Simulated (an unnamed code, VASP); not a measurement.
# VCo34: VASP beside the unnamed code

Wanted: the spread between two codes on one cell, functional and k mesh. The structure shown is the end of the VASP relaxation below.

Calculated with the unnamed code; plane waves, with VASP 6.6.1 beside it; single point at PBEsol.

## 1. Set-up

The cell holds 35 atoms: 1 V and 34 Co. Cell: a = 7.359 Å, b = 7.359 Å, c = 7.912 Å, α = 90.0°, β = 90.0°, γ = 120.0°. It derives from Co. Nearest the centre at fractional (0.000, 0.000, 0.000): V1 at 0.14 Å, Co23 at 2.43 Å, Co19 at 2.43 Å, Co35 at 2.44 Å, Co7 at 2.45 Å, Co9 at 2.45 Å, Co24 at 2.46 Å, Co20 at 2.46 Å.

## 2. VASP: relaxation, PBEsol

This run makes the geometry at which the two programs are then compared.

Lines of VASP's logs that name or quote its potential files are left out.

The input, INCAR:

```
SYSTEM = VCo34
PREC = Normal
ENCUT = 300
EDIFF = 1E-05
NELM = 120
ISMEAR = 1
SIGMA = 0.2
LREAL = Auto
ALGO = Fast
GGA = PS
NBANDS = 225
ISPIN = 2
MAGMOM = 2 2 2 2 2 2 2 2 2 2 2 2 2 2 2 2 2 2 2 2 2 2 2 2 2 2 2 2 2 2 2 2 2 2 2
LASPH = .TRUE.
LMAXMIX = 4
LORBIT = 11
LWAVE = .FALSE.
LCHARG = .TRUE.
KPAR = 4
NCORE = 2
IBRION = 2
NSW = 50
ISIF = 2
EDIFFG = -0.03
POTIM = 0.4
MAXMIX = 40
ISYM = 2
```

The input, POSCAR:

```
VCo34
1.0
    7.3594550337      0.0000000000      0.0000000000
   -3.6797275170      6.3734750172      0.0000000000
    0.0000000000      0.0000000000      7.9121717524
V Co
1 34
Direct
    0.0000000000      0.0000000000      0.0000000000
    0.0000000000      0.0000000000      0.5000000000
    0.0000000000      0.3333333300      0.0000000000
    0.0000000000      0.3333333300      0.5000000000
    0.0000000000      0.6666666700      0.0000000000
    0.0000000000      0.6666666700      0.5000000000
    0.3333333300      0.0000000000      0.0000000000
    0.3333333300      0.0000000000      0.5000000000
    0.3333333300      0.3333333300      0.0000000000
    0.3333333300      0.3333333300      0.5000000000
    0.3333333300      0.6666666700      0.0000000000
    0.3333333300      0.6666666700      0.5000000000
    0.6666666700      0.0000000000      0.0000000000
    0.6666666700      0.0000000000      0.5000000000
    0.6666666700      0.3333333300      0.0000000000
    0.6666666700      0.3333333300      0.5000000000
    0.6666666700      0.6666666700      0.0000000000
    0.6666666700      0.6666666700      0.5000000000
    0.1111111100      0.2222222200      0.2500000000
    0.1111111100      0.2222222200      0.7500000000
    0.1111111100      0.5555555600      0.2500000000
    0.1111111100      0.5555555600      0.7500000000
    0.1111111100      0.8888888900      0.2500000000
    0.1111111100      0.8888888900      0.7500000000
    0.4444444400      0.2222222200      0.2500000000
    0.4444444400      0.2222222200      0.7500000000
    0.4444444400      0.5555555600      0.2500000000
    0.4444444400      0.5555555600      0.7500000000
    0.4444444400      0.8888888900      0.2500000000
    0.4444444400      0.8888888900      0.7500000000
    0.7777777800      0.2222222200      0.2500000000
    0.7777777800      0.2222222200      0.7500000000
    0.7777777800      0.5555555600      0.2500000000
    0.7777777800      0.5555555600      0.7500000000
    0.7777777800      0.8888888900      0.2500000000
```

The input, KPOINTS:

```
Automatic mesh
0
Gamma
5 5 4
0 0 0
```

PAW data sets: V and Co (PBE family, release 64).

Launch:

```sh
$ mpirun -np 8 vasp_std
```

Numbers of over 12 decimals in the logs are rounded to 6 here.

The program printed:

```text
[banner, memory and clock lines left out]
running    8 mpi-ranks, on    1 nodes
[...]
|                                                                             |
|               ----> ADVICE to this user running VASP <----                  |
|                                                                             |
|     You enforced a specific xc type in the INCAR file but a different       |
|     [... a line on the potential file left out ...]
|     I HOPE YOU KNOW WHAT YOU ARE DOING!                                     |
|                                                                             |

 LDA part: xc-table for (Slater+PW92), standard interpolation
 POSCAR, INCAR and KPOINTS ok, starting setup
[...]
entering main loop
       N       E                     dE             d eps       ncg     rms          rms(c)
DAV:   1     0.203911501473E+04    0.20391E+04   -0.84807E+04 30188   0.124E+03
DAV:   2    -0.722030193767E+02   -0.21113E+04   -0.19573E+04 29700   0.313E+02
[...]
RMM:  32    -0.271345919346E+03    0.70851E-05   -0.22042E-05 18285   0.159E-02
   1 F= -.27134592E+03 E0= -.27135584E+03  d E =-.271346E+03  mag=    50.3057
[... from here on, the cycles between the ionic steps are left out ...]
   3 F= -.27139560E+03 E0= -.27140514E+03  d E =-.496777E-01  mag=    50.3450
   4 F= -.27140306E+03 E0= -.27141259E+03  d E =-.746457E-02  mag=    50.3569
   5 F= -.27140628E+03 E0= -.27141579E+03  d E =-.106841E-01  mag=    50.3659
   6 F= -.27140990E+03 E0= -.27141941E+03  d E =-.361605E-02  mag=    50.3665
   7 F= -.27141208E+03 E0= -.27142161E+03  d E =-.580087E-02  mag=    50.3665
   8 F= -.27141258E+03 E0= -.27142213E+03  d E =-.630106E-02  mag=    50.3678
   9 F= -.27141296E+03 E0= -.27142249E+03  d E =-.667639E-02  mag=    50.3668
  10 F= -.27141297E+03 E0= -.27142251E+03  d E =-.668888E-02  mag=    50.3671
  11 F= -.27141505E+03 E0= -.27142465E+03  d E =-.207508E-02  mag=    50.3733
  12 F= -.27141528E+03 E0= -.27142491E+03  d E =-.230847E-02  mag=    50.3755
  13 F= -.27141597E+03 E0= -.27142560E+03  d E =-.691330E-03  mag=    50.3772
 trial-energy change:   -0.000691  1 .order   -0.000523   -0.001002   -0.000043
 step:   2.3812(harm=  2.4356)  dis= 0.00263  next Energy=  -271.415970 (dE=-0.692E-03)
 reached required accuracy - stopping structural energy minimisation
```

From OUTCAR (step 2):

```text
  Total       -2.8513775     -3.5745239     -4.4430603      0.6262631     -0.4178052     -0.7236589
  in kB      -12.3097053    -15.4316063    -19.1811720      2.7036456     -1.8037104     -3.1241138
  external PRESSURE =     -15.6408279 kB  Pullay stress =       0.0000000 kB

 POSITION                                       TOTAL-FORCE (eV/Angst)
 -----------------------------------------------------------------------------------
      3.61555      6.33642      7.79532        -0.002350     -0.001357      0.006264
      3.66609      6.36560      3.98756         0.002816      0.001626     -0.005573
      6.12398      2.13054      0.00085         0.002108     -0.004319      0.001348
      6.13359      2.12249      3.95672        -0.002119      0.005217     -0.004170
      4.90709      4.23825      0.00085        -0.002686      0.003986      0.001348
      4.90493      4.25060      3.95672         0.003459     -0.004443     -0.004170
     -1.22913      6.37244      0.00599        -0.006852     -0.002655      0.000999
      2.46060      0.00818      3.94663         0.006103      0.004022     -0.003384
      1.22440      2.12280      0.00599        -0.005725     -0.004606      0.000999
      1.23739      2.12686      3.94663         0.006535      0.003274     -0.003384
     -0.00239      4.24761      7.91188         0.000561      0.000324      0.001056
      0.00068      4.24938      3.96269         0.005348      0.003087      0.002018
      1.21512      6.35977      7.90811        -0.006012      0.001506      0.007809
      1.24341      6.36092      3.98202        -0.005357      0.004633     -0.008442
[...]
-----------------------------------------------------------------------------------
    total drift:                                0.006157      0.003463     -0.011106

  FREE ENERGIE OF THE ION-ELECTRON SYSTEM (eV)
  ---------------------------------------------------
  free  energy   TOTEN  =      -271.4159698282 eV

  energy  without entropy=     -271.4448677788  energy(sigma->0) =     -271.42560248

 reached required accuracy - stopping structural energy minimisation

 magnetization (x)
# of ion       s       p       d       tot
------------------------------------------
    1       -0.041  -0.084  -1.151  -1.277
    2       -0.012  -0.043   1.673   1.618
    3       -0.011  -0.050   1.474   1.412
    4       -0.014  -0.050   1.617   1.552
    5       -0.011  -0.050   1.474   1.412
    6       -0.014  -0.050   1.617   1.552
    7       -0.011  -0.045   1.508   1.451
    8       -0.014  -0.046   1.629   1.569
    9       -0.011  -0.045   1.508   1.451
   10       -0.014  -0.046   1.629   1.569
   11       -0.014  -0.049   1.575   1.512
   12       -0.012  -0.051   1.648   1.585
   13       -0.011  -0.049   1.466   1.406
[...]
--------------------------------------------------
tot         -0.475  -1.654  52.704  50.574

[... 1 further part left out ...]
```

The magnetic state follows from one typed start and may not be the lowest. The PAW data sets were made with PBE, which is usual practice but a small mismatch for other functionals. The data set V keeps the semicore shell frozen, which is cheaper and a little less accurate. The run keeps the 2 symmetry operations of its start, so it cannot find a distortion of lower symmetry.

[end of part 1 of 2]

[Lines on the potential files, build, host, timing and source positions are cut from VASP's logs without a mark.]

[Logs are printed without paths, hosts, clocks, repeated set-up lines and the standing remarks that a program may print on its own settings, such as how far it seeks lower states.]

[Hosts, paths, dates, database ids (printed as entryN), source tags and the programs' standing remarks are cut or masked in the printed files.]
